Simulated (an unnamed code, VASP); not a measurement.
## Cross-check of TiSeS (1T-TiSSe monolayer) between VASP and the unnamed code

One calculation is typed for both programs; each brings its own data sets. How far apart do they land? Of the first pair: The structure shown is the start of the unnamed-code relaxation below; VASP solves that cell, so the two are compared at the walk's first step.

Calculated with the unnamed code; plane waves, with VASP 6.6.1 beside it; PBE with D3(BJ).

### 1. The starting structure

The cell holds 3 atoms: 1 Se, 1 Ti and 1 S. Its edges and angles: a = 3.475 Å, b = 3.475 Å, c = 37.555 Å, α = 90.0°, β = 90.0°, γ = 120.0°. Vacuum lies along c.

### 2. The unnamed code: relaxation, PBE with D3(BJ)

The unnamed code runs on its PAW soft_1 files.

The two programs are compared at the cell with which this relaxation starts, whose forces are those of its first step.

input.yaml reads:

```yaml
crystal:
  lattice:
    - [3.475, 0.0, 0.0]
    - [-1.7375, 3.0094382782, 0.0]
    - [0.0, 0.0, 37.5548114519]
  atoms:
    - { symbol: Se, position: [0.6666666667, 0.3333333333, 0.4566658528] }
    - { symbol: Ti, position: [0.0, 0.0, 0.5031721987] }
    - { symbol: S, position: [0.3333333333, 0.6666666667, 0.5433341472] }
  periodic: [true, true, false]
kpoints:
  mp_grid: { grid: [12, 12, 1] }
hamiltonian:
  xc: pbe
  dispersion: d3bj
  pseudopotentials: { kind: paw, paw: { folder: soft_1 } }
scf:
  occupations: { method: fermi_dirac, width: 0.05 }
  convergence: { dr2_threshold: 1.0e-09 }
relax:
  f_tol: 0.004
  max_steps: 90
  cell: {}
output:
  write_potential: true
  write_density: true
  volumetric_format: npy
```

The run is started by

```bash
> dft run input.yaml --threads 2 --pin off --max-ram 3072MiB --backend cpu --events-out ev --progress --plain --runs-dir out
```

Numbers of over 12 decimals in the logs are rounded to 6 here.

What it wrote:

```text
Warning: relax.cell: scf.convergence.dr2_threshold = 1e-9 eV is looser than the 1.70755281687e-10 eV advised for a relaxation that steers and ends on the stress (1e-10 eV for each atom of the cell: 3, times the square of relax.cell.stress_2d_tol = 0.05 N/m over 13.3 Å (the atoms' height at the walk's start and 5 Å past either face), 3.772e-2 GPa, over a crystal's default 0.05). What an SCF threshold leaves in a stress goes as its square root, and in the free energy as the threshold itself, and one threshold admits the most on a small cell: [figures from the program's tests cut] Set scf.convergence.dr2_threshold to 1.70755281687e-10 eV or tighter. [rest of the remark cut]
Engine: dft, aarch64-unknown-linux-gnu
Pseudopotentials: kind: paw
Pseudopotential: Se, paw, valence charge 16, recommended cutoff 420 eV (normal), soft_1/Se.paw
Pseudopotential: Ti, paw, valence charge 12, recommended cutoff 420 eV (normal), soft_1/Ti.paw
Pseudopotential: S, paw, valence charge 6, recommended cutoff 420 eV (normal), soft_1/S.paw
Functional definition: PBE
  parameter kappa = 0.804
  parameter beta = 0.066725
  exchange = pbe_x(kappa = kappa, mu = beta*pi^2/3)
  correlation = pbe_c(beta = beta)
Crystal: 3 atoms, lattice volume = 392.741 Å³
Basis set: ecut = 420 eV, 7643 PW (Γ), exchange–correlation on 48×48×512 points (8 copies of the dense FFT grid, shifted against one another)
Bands: 21, of which v1, the nominal top of the filled ones, is band 17 counted from 1 (16 counted from 0)
Symmetry: 6 space group operations
Space group: P3m1 (ITA 156), of the structure as read, at distance tolerance 7.3e-5 Å
k-points: 19 of 144 (time reversal used)
Non-local potential: Se, projectors of the file, l = 0: 2, l = 1: 2, l = 2: 3, l = 3: 1
Non-local potential: Ti, projectors of the file, l = 0: 3, l = 1: 2, l = 2: 3, l = 3: 1
Non-local potential: S, projectors of the file, l = 0: 2, l = 1: 2, l = 2: 1
PAW form: soft (Blöchl's): semilocal exchange-correlation on the pseudo side does not see the compensation charge
PAW one-centre angular grid: Se, 590 points (default); XC on 64 Gauss nodes
PAW one-centre angular grid: Ti, 590 points (default); XC on 64 Gauss nodes
PAW one-centre angular grid: S, 110 points (default); XC on 64 Gauss nodes
Initial density: superposition of atomic densities (neutral atoms: chi_scale 0, normalization atom)
Initial wavefunctions: pseudopotential atomic-orbital guess
Functional: x = pbe(κ = 0.804, μ = 0.219515), c = pbe(β = 0.066725)
SCF iter   1: F=—  HF=-8875.787209 eV  |F-HF|=—  |Δ(HF+E_count)|=         —  Δρ=2.55e-2  dr2=3.50e0  ethr=3.10e-3  ⟨swp⟩=15.9  Hψ=3164  notcnv=0
preconditioner: auto → LDOS  [insulator: Δε(μ)=0.248 eV  Ē_g=7.235 eV  σ=0.050 eV  W_gap=0.70  n_scr=20 (ndim 8)  ℏωp=7.5 eV  f_vac=0.802  D(μ)=0.49/eV (n_scr^D=4)  ε∞_Penn≈2.1  β→1.0]
SCF iter   2: F=—  HF=-8877.399369 eV  |F-HF|=—  |Δ(HF+E_count)|=    1.61e0  Δρ=6.64e-2  dr2=2.96e1  ethr=3.10e-3  ⟨swp⟩=5.0  Hψ=1256  notcnv=0  recentre
SCF iter   3: F=—  HF=-8875.292844 eV  |F-HF|=—  |Δ(HF+E_count)|=    2.11e0  Δρ=1.59e-2  dr2=1.61e0  ethr=3.10e-3  ⟨swp⟩=4.5  Hψ=1294  notcnv=0
SCF iter   4: F=—  HF=-8875.121119 eV  |F-HF|=—  |Δ(HF+E_count)|=   1.72e-1  Δρ=5.37e-3  dr2=2.54e-1  ethr=3.10e-3  ⟨swp⟩=2.6  Hψ=654  notcnv=0
SCF iter   5: F=—  HF=-8875.092085 eV  |F-HF|=—  |Δ(HF+E_count)|=   2.90e-2  Δρ=2.52e-3  dr2=4.12e-2  ethr=7.47e-4  ⟨swp⟩=2.8  Hψ=643  notcnv=0
SCF iter   6: F=—  HF=-8875.087272 eV  |F-HF|=—  |Δ(HF+E_count)|=   4.81e-3  Δρ=4.34e-4  dr2=1.72e-3  ethr=1.21e-4  ⟨swp⟩=3.1  Hψ=745  notcnv=0
SCF iter   7: F=—  HF=-8875.087175 eV  |F-HF|=—  |Δ(HF+E_count)|=   9.73e-5  Δρ=9.97e-5  dr2=6.19e-5  ethr=5.05e-6  ⟨swp⟩=2.9  Hψ=646  notcnv=0
SCF iter   8: F=—  HF=-8875.087205 eV  |F-HF|=—  |Δ(HF+E_count)|=   3.05e-5  Δρ=2.89e-5  dr2=5.41e-6  ethr=1.82e-7  ⟨swp⟩=3.4  Hψ=777  notcnv=0
SCF iter   9: F=—  HF=-8875.087203 eV  |F-HF|=—  |Δ(HF+E_count)|=   1.67e-6  Δρ=7.04e-6  dr2=2.00e-7  ethr=1.59e-8  ⟨swp⟩=2.6  Hψ=689  notcnv=0
SCF iter  10: F=—  HF=-8875.087181 eV  |F-HF|=—  |Δ(HF+E_count)|=   2.23e-5  Δρ=1.94e-6  dr2=1.55e-8  ethr=5.89e-10  ⟨swp⟩=2.8  Hψ=794  notcnv=0
SCF iter  11: F=—  HF=-8875.087181 eV  |F-HF|=—  |Δ(HF+E_count)|=   3.48e-8  Δρ=8.56e-7  dr2=3.72e-9  ethr=4.54e-11  ⟨swp⟩=3.3  Hψ=889  notcnv=0
[...]
SCF 5 converged in 7 iterations: F = -8875.342628 eV  dr2 = 5.13e-10
relax step   5: F+E_penalty+E_count = -8875.34262806 eV  Δ(F+E_penalty+E_count) = -7.023e-4 eV  max|allowed force component| = 1.710e-2 eV/Å  Δτ_max = 0.0030 Å  P = -0.082 N/m  Ω = 383.047 Å³  energy of the carried Pulay correction = +1.954e-4 eV  fix = [c, alpha, beta]  reactions: c -0.000 N/m  (7 SCF iters, accepted)
[...]
relax step   6: F+E_penalty+E_count = -8875.34270807 eV  Δ(F+E_penalty+E_count) = -8.001e-5 eV  max|allowed force component| = 7.328e-4 eV/Å  Δτ_max = 0.0019 Å  P = -0.001 N/m  Ω = 382.268 Å³  energy of the carried Pulay correction = +2.113e-4 eV  fix = [c, alpha, beta]  reactions: c -0.000 N/m  (6 SCF iters, accepted)
[...]
relax step   7: F+E_penalty+E_count = -8875.34243104 eV  Δ(F+E_penalty+E_count) = +2.770e-4 eV  max|allowed force component| = 7.327e-4 eV/Å  Δτ_max = 0.0000 Å  P = +0.004 N/m  Ω = 382.268 Å³  fix = [c, alpha, beta]  reactions: c +0.000 N/m  stress off target by 4.02e-3 N/m on what of the cell is left free  SCF on the basis re-selected at this cell (its energy is not comparable with the rows above)  (5 SCF iters)
basis re-selected at this cell: Δ(F+E_penalty+E_count) = +2.770e-4 eV, ΔP = +0.005 N/m vs the last step (what re-selecting the basis moved, of the pressure what is left beyond the Pulay correction that the steps carried, after the strain that the cell walked since its last selection, with what the two solves' SCF thresholds leave and, on support functions, any second-order correction that the steps lacked; it is no m [...]
WARN: The output density's exchange-correlation potential varies sharply where the density is thin. Do not read a vacuum level from v_tot or v_xc, or from such a field of the output density. On a cell that repeats whose density bears no net charge and no dipole along the vacuum's axis use v_es (v_loc + v_h of the components); under efield.dipole_correction with no amplitude use v_es + v_field, which holds any externa [...]
SCF converged after 5 iterations
Free energy (F): -8875.342431 eV
Harris-Foulkes:  -8875.342431 eV  (|F-HF|=2.70e-9)
Internal energy: -8875.335507 eV  (E = F + TS)
E sigma→0 (E₀):  -8875.338969 eV
Entropy (-TS):   -0.006924 eV (-2.308 meV/atom)
Fermi energy:    -5.436069 eV
--- Per-component energies (eV) ---
  E_band       = -1058.653939
  E_kinetic    = 496.076745
  E_local      = -85580.073951  (includes V_loc(G=0)·N_el)
  E_nonlocal   = -260.532416
  E_hartree    = 42487.345826
  E_xc         = -290.783509
  E_vxc        = -319.303480  (∫ρ·V_xc dr)
  E_paw        = -3779.562738  (= ΣΔE_a)
  E_vpaw       = -369.512660  (= ΣTr[D̂ρ^β])
  E_aug_tail   = -0.000435  (compensation charges beyond the density's cutoff)
  E_ewald      = 38053.070465
  E_disp       = -0.875496  (pairwise vdW)
  E_smearing   = -0.006924  (= −TS)
  E_closure    = -0.000000  (closes the sum)
  Σ components = -8875.342431   (vs F -8875.342431, Δ=0.00e0)
--- Forces (eV/Å), atoms counted from 1 ---
  atom   1  Se     0.00000000     0.00000000     0.00021952
  atom   2  Ti     0.00000000    -0.00000000    -0.00073227
  atom   3  S      0.00000000    -0.00000000     0.00051417
  max |Σ_I F_I| component: 1.43e-6 eV/Å
--- 2D stress c σ (N/m, compression-positive) ---
        0.004021      -0.000000       0.000000
       -0.000000       0.004021       0.000000
        0.000000       0.000000       0.000000
  P = ½ c Tr σ = 0.0040 N/m
--- Band table (eV; the first three rows and the last of 19) ---
  k-point 0: bands = [... 13 lower, -8.0662, -7.0723, -4.9772, -4.9772, -4.9435, -4.9435, -4.4367, -1.8041]
  k-point 1: bands = [... 13 lower, -8.0467, -6.8539, -5.8186, -5.5008, -4.7770, -4.4459, -4.1882, -2.1585]
  k-point 2: bands = [... 13 lower, -8.0075, -7.0725, -6.5453, -5.9694, -4.8833, -4.0691, -3.9498, -2.6196]
  k-point 18: bands = [... 13 lower, -9.4813, -8.2415, -7.9281, -7.7872, -4.2215, -3.9655, -3.8591, -2.4536]
  the weakly bound empty levels are not read free of the cell's end (no_gap_told)
--- Relaxed structure (6 steps of the walk, 6 accepted, 1 SCFs on fresh bases) ---
  F+E_penalty+E_count = -8875.34243104 eV   max|allowed force component| = 7.327e-4 eV/Å   (the final SCF, on the basis selected at the relaxed cell)
  cell:  # Å, volume = 382.2684 Å³
    - [3.428358, 0, 0]
    - [-1.714179, 2.969045, 0]
    - [0, 0, 37.5548114519]
  atoms:
    - { symbol: Se, position: [0.666667, 0.333333, 0.460028] }
    - { symbol: Ti, position: [0, 0, 0.503557] }
    - { symbol: S, position: [0.333333, 0.666667, 0.539587] }
```

Wall time 64 s (2 threads of Arm Neoverse V1, shared host); peak memory 0.61 GiB.

Reading the cycles: dr2 is the Hartree energy of the density residual (eV), the measure of convergence; HF is the Harris–Foulkes estimate of the energy, which meets the free energy F at convergence.

### 3. VASP: single point, PBE with D3(BJ), start cell, pair 1

The same cell, functional, mesh and smearing now go to VASP, with its own data sets.

Lines of VASP's logs that name or quote its potential files are left out.

INCAR reads:

```
SYSTEM = TiSeS
PREC = Accurate
ENCUT = 400
EDIFF = 1E-06
NELM = 120
ISMEAR = -1
SIGMA = 0.05
LREAL = .FALSE.
ALGO = Normal
GGA = PE
IVDW = 12
NBANDS = 18
LASPH = .TRUE.
LORBIT = 11
LWAVE = .FALSE.
LCHARG = .FALSE.
ISIF = 2
LDIPOL = .TRUE.
IDIPOL = 3
DIPOL = 0.5 0.5 0.501
LVHAR = .TRUE.
GGA_COMPAT = .FALSE.
NELMDL = -8
```

POSCAR reads:

```
TiSeS
1.0
    3.4750000000      0.0000000000      0.0000000000
   -1.7375000000      3.0094380000      0.0000000000
    0.0000000000      0.0000000000     37.5548110000
Se Ti S
1 1 1
Direct
    0.6666666667      0.3333333333      0.4566658583
    0.0000000000      0.0000000000      0.5031722034
    0.3333333333      0.6666666667      0.5433341417
```

KPOINTS reads:

```
Automatic mesh
0
Gamma
12 12 1
0 0 0
```

PAW data sets: Se, Ti_sv and S (PBE family, release 64).

The run is started by

```bash
> mpirun -np 1 vasp_std
```

What it wrote:

```text
[banner, memory and clock lines left out]
running    1 mpi-ranks, on    1 nodes
 distrk:  each k-point on    1 cores,    1 groups
 distr:  one band on    1 cores,    1 groups

 POSCAR found type information on POSCAR SeTiS
 POSCAR found :  3 types and       3 ions
 LDA part: xc-table for (Slater+PW92), standard interpolation
 POSCAR, INCAR and KPOINTS ok, starting setup
 FFT: planning ... GRIDC
 FFT: planning ... GRID_SOFT
 FFT: planning ... GRID
 WAVECAR not read
 entering main loop
       N       E                     dE             d eps       ncg     rms          rms(c)
DAV:   1     0.155438197927E+03    0.15544E+03   -0.92567E+03   860   0.788E+02
DAV:   2     0.232606666490E+01   -0.15311E+03   -0.14790E+03   968   0.216E+02
DAV:   3    -0.217750159489E+02   -0.24101E+02   -0.24036E+02  1264   0.798E+01
DAV:   4    -0.226340738854E+02   -0.85906E+00   -0.85726E+00   928   0.149E+01
DAV:   5    -0.227027548713E+02   -0.68681E-01   -0.68657E-01  1084   0.326E+00
DAV:   6    -0.227033444125E+02   -0.58954E-03   -0.58944E-03   968   0.401E-01
DAV:   7    -0.227033648249E+02   -0.20412E-04   -0.20412E-04  1088   0.628E-02
DAV:   8    -0.227033650064E+02   -0.18151E-06   -0.18148E-06   968   0.695E-03    0.126E+01
DAV:   9    -0.212533172423E+02    0.14500E+01   -0.45580E+01   804   0.456E+01    0.149E+01
DAV:  10    -0.195896528538E+02    0.16637E+01   -0.42739E+01   906   0.408E+01    0.647E+00
DAV:  11    -0.189160921763E+02    0.67356E+00   -0.47889E+00   734   0.159E+01    0.190E+00
DAV:  12    -0.189178647507E+02   -0.17726E-02   -0.16692E-01   854   0.283E+00    0.156E+00
DAV:  13    -0.188878100263E+02    0.30055E-01   -0.14578E-01   846   0.259E+00    0.478E-01
DAV:  14    -0.188903428679E+02   -0.25328E-02   -0.20026E-02   776   0.111E+00    0.528E-01
[...]
DAV:  23    -0.188859871089E+02   -0.46000E-04   -0.33686E-06   740   0.115E-02    0.197E-03
DAV:  24    -0.188860084685E+02   -0.21360E-04   -0.64444E-07   630   0.367E-03    0.212E-03
DAV:  25    -0.188860283811E+02   -0.19913E-04   -0.13521E-06   632   0.693E-03    0.151E-03
DAV:  26    -0.188860299525E+02   -0.15714E-05   -0.82348E-08   480   0.241E-03    0.950E-04
DAV:  27    -0.188860356912E+02   -0.57387E-05   -0.18838E-07   556   0.187E-03    0.305E-04
DAV:  28    -0.188860378054E+02   -0.21142E-05   -0.50244E-08   522   0.874E-04    0.328E-04
DAV:  29    -0.188860389299E+02   -0.11246E-05   -0.22582E-08   490   0.560E-04    0.151E-04
DAV:  30    -0.188860392198E+02   -0.28991E-06   -0.38261E-09   452   0.281E-04
   1 F= -.19713424E+02 E0= -.19709389E+02  d E =-.806944E-02
```

(Continued in part 2 of 2.)

[Lines on the potential files, build, host, timing and source positions are cut from VASP's logs without a mark.]

[Logs are printed without paths, hosts, clocks, repeated set-up lines and the standing remarks that a program may print on its own settings, such as how far it seeks lower states.]

[Hosts, paths, dates, database ids (printed as entryN), source tags and the programs' standing remarks are cut or masked in the printed files.]

[VASP runs that did not converge can be left out without a line of their own.]
